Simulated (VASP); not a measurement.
# Ga8BiAs7 (P1) in VASP: further runs

The runs below take Ga8BiAs7 through single point, with PBEsol, LDA.

All numbers are computed with VASP 6.6.1; they aren't measurements. Logs are shortened: lines on timing, memory, paths and dates and some standing lists are left out, and cuts for length are marked.

## Step 1: The cell of the first run

The typed cell holds 16 atoms: a = 8.119 Å, b = 8.119 Å, c = 8.119 Å, α = 60.00°, β = 60.00°, γ = 60.00°.

## Step 2: Single point, PBEsol

INCAR reads:

```
SYSTEM = Ga8BiAs7
ALGO = Normal
EDIFF = 1E-6
ENCUT = 520
GGA = PS
ISIF = 2
ISMEAR = -1
ISYM = 0
LASPH = .TRUE.
LCHARG = .TRUE.
LELF = .TRUE.
LREAL = Auto
LVHAR = .TRUE.
LWAVE = .FALSE.
NBANDS = 91
NELM = 80
PREC = Accurate
SIGMA = 0.05
```

KPOINTS reads:

```
Automatic mesh
0
Gamma
  1 1 1
  0.25 0.25 0.25
```

POSCAR reads:

```
Ga8BiAs7
1.0
    0.0000000000      5.7413290000      5.7413290000
    5.7413290000      0.0000000000      5.7413290000
    5.7413290000      5.7413290000      0.0000000000
Ga As Bi
8 7 1
Direct
    0.9983090000      0.0013840000      0.0052640000
    0.4999000000      0.4993930000      0.4968740000
    0.0031580000      0.9973990000      0.4969910000
    0.5038500000      0.4987350000      0.9968320000
    0.9995390000      0.4989890000      0.0002290000
    0.4994430000      0.0003350000      0.4983230000
    0.5010850000      0.9970500000      0.9997910000
    0.9992160000      0.5049650000      0.4979170000
    0.1272050000      0.1266300000      0.1223700000
    0.1281970000      0.1229270000      0.6258510000
    0.6226590000      0.6214040000      0.1309080000
    0.1263260000      0.6260240000      0.1252710000
    0.6222700000      0.1304590000      0.6267720000
    0.6238310000      0.1232950000      0.1238110000
    0.1254350000      0.6214990000      0.6224360000
    0.6202280000      0.6296820000      0.6258740000
```

Potentials or basis: VASP PAW PBE potentials, release 64 (Ga_d, As, Bi_d).

The run is started by

```sh
$ cat potpaw_PBE.64/Ga_d/POTCAR potpaw_PBE.64/As/POTCAR potpaw_PBE.64/Bi_d/POTCAR > POTCAR
$ mpirun -np 1 vasp_std > vasp.out
```

OUTCAR:

```text
SYSTEM = Ga8BiAs7
   EDIFF = 1E-6
   ENCUT = 520
   GGA = PS
   ISIF = 2
   ISMEAR = -1
   ISYM = 0
   LASPH = .TRUE.
   LREAL = Auto
   NELM = 80
   PREC = Accurate

 ion  position               nearest neighbor table
   1  0.998  0.001  0.005-   9 2.46  14 2.48  12 2.49  10 2.52
   2  0.500  0.499  0.497-  11 2.43  13 2.45  15 2.48  16 2.52
   3  0.003  0.997  0.497-   9 2.48  15 2.49  10 2.52  13 2.53
   4  0.504  0.499  0.997-  16 2.46  14 2.49  11 2.49  12 2.50
   5  1.000  0.499  0.000-   9 2.47  11 2.50  15 2.50  12 2.51
   6  0.499  0.000  0.498-  16 2.46  10 2.46  14 2.48  13 2.53
[... 8 lines left out ...]
  15  0.125  0.621  0.622-   8 2.44   2 2.48   3 2.49   5 2.50
  16  0.620  0.630  0.626-   6 2.46   4 2.46   8 2.51   2 2.52

IMPORTANT INFORMATION: All symmetrisations will be switched off!
NOSYMM: (Re-)initialisation of all symmetry stuff for point group C_1.

----------------------------------------------------------------------------------------

                                     Primitive cell

  volume of cell :     378.5012

  direct lattice vectors                    reciprocal lattice vectors
     0.000000000  5.741329000  5.741329000    -0.087087850  0.087087850  0.087087850
     5.741329000  0.000000000  5.741329000     0.087087850 -0.087087850  0.087087850
     5.741329000  5.741329000  0.000000000     0.087087850  0.087087850 -0.087087850

  length of vectors
     8.119465338  8.119465338  8.119465338     0.150840581  0.150840581  0.150840581

  position of ions in fractional coordinates (direct lattice)
     0.998309000  0.001384000  0.005264000
     0.499900000  0.499393000  0.496874000
     0.003158000  0.997399000  0.496991000
     0.503850000  0.498735000  0.996832000
     0.999539000  0.498989000  0.000229000
     0.499443000  0.000335000  0.498323000
[... 8 lines left out ...]
     0.125435000  0.621499000  0.622436000
     0.620228000  0.629682000  0.625874000

  ion indices of the primitive-cell ions
   primitive index   ion index
                 1           1
                 2           2
                 3           3
                 4           4
                 5           5
                 6           6
[... 8 lines left out ...]
                15          15
                16          16

----------------------------------------------------------------------------------------

 KPOINTS: Automatic mesh

Automatic generation of k-mesh.
 Grid dimensions read from file:
 generate k-points for:    1    1    1

 Generating k-lattice:

  Cartesian coordinates                     Fractional coordinates (reciprocal lattice)
    -0.087087850  0.087087850  0.087087850     1.000000000  0.000000000  0.000000000
     0.087087850 -0.087087850  0.087087850     0.000000000  1.000000000  0.000000000
     0.087087850  0.087087850 -0.087087850     0.000000000  0.000000000  1.000000000

  Length of vectors
     0.150840581  0.150840581  0.150840581

  Shift w.r.t. Gamma in fractional coordinates (k-lattice)
     0.250000000  0.250000000  0.250000000

 Subroutine IBZKPT returns following result:
 ===========================================

 Found      4 irreducible k-points:

 Following reciprocal coordinates:
            Coordinates               Weight
  0.250000  0.250000  0.250000      2.000000
  0.250000  0.000000  0.000000      2.000000
  0.000000  0.000000 -0.250000      2.000000
  0.000000  0.250000  0.000000      2.000000
   k-points           NKPTS =      4   k-points in BZ     NKDIM =      4   number of bands    NBANDS=     91
   number of dos      NEDOS =    301   number of ions     NIONS =     16
   total plane-waves  NPLWV = 216000
   dimension x,y,z NGX =    60 NGY =   60 NGZ =   60
   dimension x,y,z NGXF=   120 NGYF=  120 NGZF=  120
   ions per type =               8   7   1
   NGX,Y,Z   is equivalent  to a cutoff of  12.28, 12.28, 12.28 a.u.
   NGXF,Y,Z  is equivalent  to a cutoff of  24.57, 24.57, 24.57 a.u.
 SYSTEM =  Ga8BiAs7
   PREC   = accura    normal or accurate (medium, high low for compatibility)
   ISTART =      0    job   : 0-new  1-cont  2-samecut
   ICHARG =      2    charge: 1-file 2-atom 10-const
   ISPIN  =      1    spin polarized calculation?
   LNONCOLLINEAR =      F non collinear calculations
   LSORBIT =      F    spin-orbit coupling
   LASPH  =      T    aspherical Exc in radial PAW
   ENCUT  =  520.0 eV  38.22 Ry    6.18 a.u.  15.10 15.10 15.10*2*pi/ulx,y,z
   NELM   =     80;   NELMIN=  2; NELMDL= -5     # of ELM steps
   EDIFF  = 0.1E-05   stopping-criterion for ELM
   LREAL  =      T    real-space projection
   EDIFFG = 0.1E-04   stopping-criterion for IOM
   NSW    =      0    number of steps for IOM
   IBRION =     -1    ionic relax: 0-MD 1-quasi-New 2-CG
   NFREE  =      0    steps in history (QN), initial steepest desc. (CG)
   ISIF   =      2    stress and relaxation
   ISYM   =      0    0-nonsym 1-usesym 2-fastsym
   POTIM  = 0.5000    time-step for ionic-motion
   TEBEG  =    0.0;   TEEND  =   0.0 temperature during run
   PSTRESS=    0.0 pullay stress
   NELECT =     154.0000    total number of electrons
   NUPDOWN=      -1.0000    fix difference up-down
   EMIN   =  10.00;   EMAX   =-10.00  energy-range for DOS
   EFERMI =   0.00;   METHOD = LEGACY
   ISMEAR =    -1;   SIGMA  =   0.05  broadening in eV -4-tet -1-fermi 0-gaus
   EFERMI_NEDOS =   21; number of points for ismear=-14 and -15
   IALGO  =     38    algorithm
   IMIX   =      4    mixing-type and parameters
     AMIX     =   0.40;   BMIX     =  1.00
     AMIX_MAG =   1.60;   BMIX_MAG =  1.00
  volume/ion in A,a.u.               =      23.66       159.64
  Fermi-wavevector in a.u.,A,eV,Ry     =   1.213089  2.292406 20.022126  1.471585
  Thomas-Fermi vector in A             =   2.348552
   LORBIT       =      0    0 simple, 1 ext, 2 COOP (PROOUT), +10 PAW based schemes
   GGA     = PS    functional components
   LHFCALC =     F    Hartree Fock is set to
   AEXX    =    0.0000 exact exchange contribution
   IVDW    =     0    specifies the selected vdW correction
   LEPSILON=     F    determine dielectric tensor
   LRPA    =     F    only Hartree local field effects (RPA)
 non-spin polarized calculation
  energy-cutoff  :      520.00
  volume of cell :      378.50
 maximum number of plane-waves:     10171
   NGX = 31   NGY = 31   NGZ = 31

 number of electron     153.9999993 magnetization

 Free energy of the ion-electron system (eV)
  ---------------------------------------------------
  ext. energy  EPLUGINS =         0.00000000
  ---------------------------------------------------
  free energy    TOTEN  =       -61.84528727 eV

  energy without entropy =      -61.84512284  energy(sigma->0) =      -61.84520505

 E-fermi :   4.3760     XC(G=0):  -9.6349

 val. band max:        3.8907449626   @ k =   0.0000   0.0000  -0.2500
 cond. band min:       4.8341561372   @ k =   0.2500   0.2500   0.2500
 fundamental gap:      0.9434111746
 Fermi energy:         4.3759590100

 k-point     1 :       0.2500    0.2500    0.2500
  band No.  band energies     occupation
      1     -18.4700      2.00000
      2     -18.4578      2.00000
      3     -18.4344      2.00000
      4     -18.3633      2.00000
      5     -18.3596      2.00000
      6     -11.1103      2.00000
[... 81 lines left out ...]
     88       6.6211      0.00000
     89       7.8632      0.00000

 k-point     2 :       0.2500    0.0000    0.0000
  band No.  band energies     occupation
      1     -18.4700      2.00000
      2     -18.4578      2.00000
      3     -18.4344      2.00000
      4     -18.3633      2.00000
      5     -18.3596      2.00000
      6     -11.1116      2.00000
[... 81 lines left out ...]
     88       6.6132      0.00000
     89       7.8672      0.00000

 k-point     3 :       0.0000    0.0000   -0.2500
  band No.  band energies     occupation
      1     -18.4700      2.00000
      2     -18.4578      2.00000
      3     -18.4344      2.00000
      4     -18.3633      2.00000
      5     -18.3596      2.00000
      6     -11.1101      2.00000
[... 81 lines left out ...]
     88       6.5522      0.00000
     89       7.8656      0.00000

 k-point     4 :       0.0000    0.2500    0.0000
  band No.  band energies     occupation
      1     -18.4700      2.00000
      2     -18.4578      2.00000
      3     -18.4344      2.00000
      4     -18.3633      2.00000
      5     -18.3596      2.00000
      6     -11.1108      2.00000
[... 81 lines left out ...]
     88       6.5841      0.00000
     89       7.8755      0.00000
 [bands above 89 left out]

------------------------ aborting loop because EDIFF is reached ----------------------------------------

  FORCE on cell =-STRESS in cart. coord.  units (eV):
  Direction    XX          YY          ZZ          XY          YZ          ZX
  --------------------------------------------------------------------------------------
  -------------------------------------------------------------------------------------
  Total       10.2004946     10.4389638     10.3879457      0.1906699     -1.0904507     -0.0443133
  in kB       43.1781981     44.1876264     43.9716694      0.8070962     -4.6158247     -0.1875762
  external PRESSURE =      43.7791647 kB  Pullay stress =       0.0000000 kB

 VOLUME and BASIS-vectors are now :
 -----------------------------------------------------------------------------
  energy-cutoff  :      520.00
  volume of cell :      378.50
      direct lattice vectors                 reciprocal lattice vectors
     0.000000000  5.741329000  5.741329000    -0.087087850  0.087087850  0.087087850
     5.741329000  0.000000000  5.741329000     0.087087850 -0.087087850  0.087087850
     5.741329000  5.741329000  0.000000000     0.087087850  0.087087850 -0.087087850

 POSITION                                       TOTAL-FORCE (eV/Angst)
 -----------------------------------------------------------------------------------
      0.03817      5.76184      5.73957        -0.325081     -0.172849      0.027104
      5.71990      5.72281      5.73727        -0.597546     -0.766766     -1.014064
      8.57978      2.87152      5.74453         0.296260      0.056220      0.004711
      8.58654      8.61591      5.75617         1.347804      1.224810     -1.375366
      2.86617      5.74000      8.60354         0.134249     -0.012403      0.159214
      2.86296      5.72850      2.86939         1.429253     -1.139010      1.379882
[... 8 lines left out ...]
      7.14184      4.29377      4.28839         0.233161      0.101641      0.130774
      7.20856      7.15428      7.17614        -0.663522      0.009608      0.013139
 -----------------------------------------------------------------------------------
    total drift:                               -0.015654     -0.005498     -0.017172

  FREE ENERGIE OF THE ION-ELECTRON SYSTEM (eV)
  ---------------------------------------------------
  free  energy   TOTEN  =       -61.8452872686 eV

  energy  without entropy=      -61.8451228368  energy(sigma->0) =      -61.84520505
```

It took 8.9 min on 1 thread of Intel Xeon 8259CL, shared host; peak memory 0.53 GiB.

What came out:

* Free energy: -61.8453 eV
* Pressure: 4.4 GPa
* Largest force: 2.290 eV/Å
* Band gap on the k mesh: 0.94 eV (least direct gap 0.95 eV)

Forces on the atoms (eV/Å):
```
Ga  -0.325 -0.173  0.027
Ga  -0.598 -0.767 -1.014
Ga   0.296  0.056  0.005
Ga   1.348  1.225 -1.375
Ga   0.134 -0.012  0.159
Ga   1.429 -1.139  1.380
Ga   0.014 -0.014  0.022
Ga  -1.253  0.983  0.616
As   0.067  0.092 -0.112
As   0.179 -0.259 -0.060
As  -0.332 -0.212  0.234
As  -0.109 -0.046 -0.018
As  -0.535  0.061 -0.117
As   0.114  0.093  0.108
As   0.233  0.102  0.131
Bi  -0.664  0.010  0.013
```

Stress tensor (GPa, compression positive):
```
 4.32  0.08 -0.02
 0.08  4.42 -0.46
-0.02 -0.46  4.40
```

Caveat: the k points lie up to 0.95 Å⁻¹ apart; the PAW data sets were made with another functional, which shifts forces and pressure a little; spin-orbit coupling is left out, which moves the levels of the heavy elements; a shifted mesh leaves out Γ, where band edges can lie.

## Step 3: Single point, PBEsol

INCAR reads:

```
SYSTEM = Ga8BiAs7
ALGO     = Normal         ! electronic algorithm
EDIFF    = 1E-6           ! SCF threshold, eV
ENCUT    = 520            ! plane-wave cutoff, eV
GGA      = PS             ! functional
ISIF     = 2              ! what is computed and relaxed
ISMEAR   = -1             ! smearing method
ISYM     = 0            
LASPH    = .TRUE.         ! aspherical terms in the spheres
LCHARG   = .FALSE.        ! write CHGCAR
LREAL    = Auto         
LWAVE    = .FALSE.        ! write WAVECAR
NBANDS   = 91             ! bands
NELECT   = 153.0        
NELM     = 60             ! most SCF steps
PREC     = Accurate       ! precision mode
SIGMA    = 0.05           ! smearing width, eV
```

KPOINTS is that of step 2.

POSCAR is that of step 2.

Potentials or basis: VASP PAW PBE potentials, release 64 (Ga_d, As, Bi_d).

The run is started by

```sh
$ cat potpaw_PBE.64/Ga_d/POTCAR potpaw_PBE.64/As/POTCAR potpaw_PBE.64/Bi_d/POTCAR > POTCAR
$ mpirun -np 1 vasp_std > vasp.out
```

Wall time 9.1 min (1 thread of Intel Xeon 8259CL, shared host); peak memory 0.51 GiB.

Results (log left out):

```
Free energy   : -65.8026 eV
Largest force : 2.347 eV/Å
```

Forces in eV/Å, atoms in the order of the input:
```
Ga  -0.294 -0.138  0.066
Ga  -0.760 -0.853 -1.021
Ga   0.191 -0.004  0.040
Ga   1.320  1.277 -1.373
Ga   0.062  0.000  0.138
Ga   1.369 -1.209  1.474
Ga  -0.013 -0.040 -0.012
Ga  -1.351  1.009  0.736
As   0.100  0.101 -0.119
As   0.225 -0.243 -0.125
As  -0.250 -0.199  0.244
As  -0.069 -0.076 -0.065
As  -0.445  0.114 -0.129
As   0.142  0.103  0.089
As   0.339  0.124  0.103
Bi  -0.566  0.034 -0.047
```

Levels at points of the mesh, in eV from the Fermi level:
| k point | band 73 | band 74 | band 75 | band 76 | band 77 | band 78 | band 79 | band 80 | band 81 | band 82 |
| --- | --- | --- | --- | --- | --- | --- | --- | --- | --- | --- |
| (0.25, 0.25, 0.25) | -1.26 | -0.88 | -0.83 | -0.08 | -0.04 | 0.98 | 1.44 | 1.62 | 1.64 | 1.79 |

Caveat: the k points lie up to 0.95 Å⁻¹ apart, too coarse for converged energies and pressures of a metal; the cell carries a net charge on a neutralising background, which shifts energy and pressure; the cell is charged against a uniform background, so pressure and absolute levels hang on convention; the PAW data sets were made with another functional, which shifts forces and pressure a little; spin-orbit coupling is left out, which moves the levels of the heavy elements.

## Step 4: Single point, LDA

INCAR reads:

```
PREC = Accurate
ENCUT = 520
EDIFF = 1E-6
ISMEAR = -1
SIGMA = 0.05
LREAL = Auto
LASPH = True
NELM = 100
ALGO = Normal
ISIF = 2
LWAVE = False
LCHARG = False
NELECT = 152.0
ISYM = 0
NBANDS = 91
```

KPOINTS is that of step 3.

POSCAR is that of step 3.

Potentials or basis: VASP PAW LDA potentials, release 64 (Ga_d, As, Bi_d).

The run is started by

```sh
$ cat potpaw_LDA.64/Ga_d/POTCAR potpaw_LDA.64/As/POTCAR potpaw_LDA.64/Bi_d/POTCAR > POTCAR
$ mpirun -np 1 vasp_std > vasp.out
```

Run time: 8.9 min. Hardware: 1 thread of Intel Xeon 8259CL, shared host; peak memory 0.43 GiB.

Results (log left out):

```
Free energy   : -73.8791 eV
Largest force : 2.345 eV/Å
```

Forces in eV/Å, atoms in the order of the input:
```
Ga  -0.243 -0.109  0.077
Ga  -0.837 -0.895 -1.028
Ga   0.145 -0.031  0.047
Ga   1.305  1.289 -1.363
Ga   0.028  0.014  0.113
Ga   1.341 -1.235  1.475
Ga  -0.014 -0.054 -0.037
Ga  -1.344  1.022  0.796
As   0.095  0.094 -0.114
As   0.209 -0.227 -0.137
As  -0.201 -0.189  0.252
As  -0.068 -0.096 -0.082
As  -0.390  0.138 -0.121
As   0.134  0.105  0.092
As   0.365  0.125  0.094
Bi  -0.523  0.048 -0.064
```

Levels at points of the mesh, in eV from the Fermi level:
```csv
k point,band 74,band 75,band 76,band 77,band 78,band 79
"(0.25, 0.25, 0.25)",-0.81,-0.76,-0.02,0.01,1.01,1.45
```

Caveat: the k points lie up to 0.95 Å⁻¹ apart; the cell carries a net charge on a neutralising background, which shifts energy and pressure; the cell is charged against a uniform background, so pressure and absolute levels hang on convention; spin-orbit coupling is left out, which moves the levels of the heavy elements; forces of over 1 eV/Å act on the atoms, so gaps and moduli don't describe the material at rest.

## Step 5: Single point, PBEsol, collinear spin

INCAR reads:

```
PREC = Accurate ; ENCUT = 500
EDIFF = 1E-6 ; ISMEAR = -1
SIGMA = 0.05 ; LREAL = F
LASPH = T ; NELM = 200
ALGO = Normal ; ISIF = 2
LWAVE = F ; LCHARG = F
ISPIN = 2 ; MAGMOM = 0.125 0.125 0.125 0.125 0.125 0.125 0.125 0.125 0.125 0.125 0.125 0.125 0.125 0.125 0.125 0.125
LORBIT = 11 ; GGA = PS
ISYM = 0 ; NBANDS = 95
GGA_COMPAT = F
```

KPOINTS is that of step 4.

POSCAR is that of step 4.

Potentials or basis: VASP PAW PBE potentials, release 64 (Ga_d, As, Bi_d).

The run is started by

```sh
$ cat potpaw_PBE.64/Ga_d/POTCAR potpaw_PBE.64/As/POTCAR potpaw_PBE.64/Bi_d/POTCAR > POTCAR
$ mpirun -np 1 vasp_std > vasp.out
```

Wall time 4.2 min (1 thread of Intel Xeon 6975P-C (Granite Rapids), shared host); peak memory 0.75 GiB.

It converged, with:

```
Free energy                                           : -61.8365 eV
Pressure                                              : 4.4 GPa
Largest force                                         : 2.289 eV/Å
Band gap on the k mesh                                : 0.94 eV (least direct gap 0.95 eV)
Net moment                                            : 0.00 μB per cell
Valence electrons inside the program's atomic spheres : Ga 11.63, 11.72, 11.61, 11.71, 11.62, 11.70 (each value once); As 2.85, 2.83, 2.84 (each value once); Bi 13.27
```

Forces on the atoms (eV/Å):
```
Ga  -0.326 -0.173  0.026
Ga  -0.598 -0.767 -1.013
Ga   0.296  0.056  0.003
Ga   1.348  1.223 -1.376
Ga   0.134 -0.013  0.158
Ga   1.428 -1.140  1.379
Ga   0.013 -0.014  0.020
Ga  -1.254  0.984  0.615
As   0.064  0.091 -0.103
As   0.176 -0.252 -0.059
As  -0.331 -0.208  0.230
As  -0.103 -0.039 -0.006
As  -0.531  0.057 -0.111
As   0.109  0.091  0.104
As   0.230  0.098  0.125
Bi  -0.654  0.005  0.010
```

Stress tensor (GPa, compression positive):
```
 4.33  0.08 -0.02
 0.08  4.43 -0.47
-0.02 -0.47  4.41
```

Levels at points of the mesh, in eV from the valence-band top:
Spin up:
| k point | band 73 | band 74 | band 75 | band 76 | band 77 | band 78 | band 79 | band 80 | band 81 | band 82 |
| --- | --- | --- | --- | --- | --- | --- | --- | --- | --- | --- |
| (0.25, 0.25, 0.25) | -1.25 | -0.89 | -0.82 | -0.06 | -0.01 | 0.94 | 1.44 | 1.56 | 1.58 | 1.72 |
Spin down:
```csv
k point,band 73,band 74,band 75,band 76,band 77,band 78,band 79,band 80,band 81,band 82
"(0.25, 0.25, 0.25)",-1.25,-0.89,-0.82,-0.06,-0.01,0.94,1.44,1.56,1.58,1.72
```

Caveat: the k points lie up to 0.95 Å⁻¹ apart; the PAW data sets were made with another functional, which shifts forces and pressure a little; spin-orbit coupling is left out, which moves the levels of the heavy elements; a shifted mesh leaves out Γ, where band edges can lie.
